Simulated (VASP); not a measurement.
Calculation: PBE GGA, VASP's PBE PAW potentials (set 64) (plane waves; VASP 6.6.1).

VASP input:

### POSCAR
```
Er
1
    3.5694810000     0.0000000000     0.0000000000
   -1.7847400000     3.0912610000     0.0000000000
    0.0000000000     0.0000000000     5.4777830000
Er
2
Direct
  0.3333330000   0.6666670000   0.2500000000
  0.6666670000   0.3333330000   0.7500000000
```

**INCAR**
```
# general
SYSTEM =Er
PREC   =Accurate
ENCUT  =300
LREAL  =.FALSE.
LASPH  =.TRUE.

# electronic loop
EDIFF  =1E-6
NELM   =100
ALGO   =Normal
LMAXMIX=6

# smearing
ISMEAR =-1
SIGMA  =0.1

# functional
GGA    =PE

# spin
ISPIN  =2

# ions
ISIF   =2

# output
LWAVE  =.FALSE.
LCHARG =.FALSE.
LORBIT =11
```

### KPOINTS
```
Automatic mesh
0
Gamma
4 4 3
0 0 0
```

POTCAR, in this order: Er (PBE.64 set). Program: vasp_std. The INCAR's line for the spin-polarised start is left out here.

At this cut-off the stress carries a Pulay error, which pulls relaxed volumes low. Gaps are read on the run's mesh, which can miss a band edge. The run starts ferromagnetic, with 3 μB on each atom, and has no spin–orbit coupling. The 4f electrons are in the valence, with no Hubbard U.

Question: Predict the energy per atom (σ→0), cell moment, pressure, band gap (on the k-mesh).

Answer: 
| Property | Value |
|---|---|
| energy per atom (σ→0) | -4.985 eV/atom |
| cell moment | 4.54 μB |
| band gap (on the k-mesh) | none (metal, semimetal or under 0.01 eV) |
| pressure | 1.73 GPa |

**OSZICAR**
```
...
DAV:  31    -0.101763772423E+02   -0.13376E-03   -0.16527E-04  1369   0.138E-01    0.222E-01
DAV:  32    -0.101763983862E+02   -0.21144E-04   -0.83816E-05  1712   0.102E-01    0.103E-01
DAV:  33    -0.101764025472E+02   -0.41611E-05   -0.16818E-05  1456   0.306E-02    0.904E-02
DAV:  34    -0.101764123188E+02   -0.97715E-05   -0.13254E-05   931   0.434E-02    0.674E-02
DAV:  35    -0.101764135630E+02   -0.12442E-05   -0.49317E-06  1161   0.302E-02    0.119E-01
DAV:  36    -0.101764177868E+02   -0.42238E-05   -0.74421E-06   929   0.315E-02    0.193E-02
DAV:  37    -0.101764180617E+02   -0.27493E-06   -0.27248E-06   855   0.150E-02
   1 F= -.10176418E+02 E0= -.99690043E+01  d E =-.414828E+00  mag=     4.5446
```

The structure comes from a computed database's Er entry; how it stands against other phases isn't given here. The cell was not relaxed at this level. Plain PBE puts partly filled 4f bands at the Fermi level here, whereas in real erbium the occupied 4f levels lie well below it. The moment is thus this level's spin moment, not erbium's full moment, which has a large orbital part. The smearing's entropy term is large too (0.41 eV per cell), so the σ→0 energy is only a rough extrapolation. The k-mesh is coarse (spacing up to 0.51 per Å, 2π included), so the numbers may not be converged in it. The run is one of a series of settings (KPOINTS 4×4×3 Γ-centred mesh against the base run), some of them coarse on purpose.
